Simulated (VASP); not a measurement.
Q: What does VASP with LDA (Ceperley-Alder, Perdew-Zunger), VASP's LDA PAW potentials (set 64) give for CsSnI₃ (cubic perovskite)?

A: 
The space group is Pm-3m (221), the cell is a = 6.0249 Å, b = 6.0249 Å, c = 6.0249 Å, α = 90.00°, β = 90.00°, γ = 90.00° and the volume per atom is 43.74 Å³/atom. The band gap (over mesh and band path) comes out as none (metal, semimetal or under 0.01 eV) and the density is 4.80 g/cm³.
Unless said otherwise, spin-orbit coupling is left out, though it shifts the bands of the heavy elements here.

The compound is CsSnI3 in the cubic perovskite structure, the ideal cubic form; the compound distorts at low or room temperature. It was relaxed first, which changed the volume by -9 %. Symmetry was kept, so distortions that lower it aren't found.
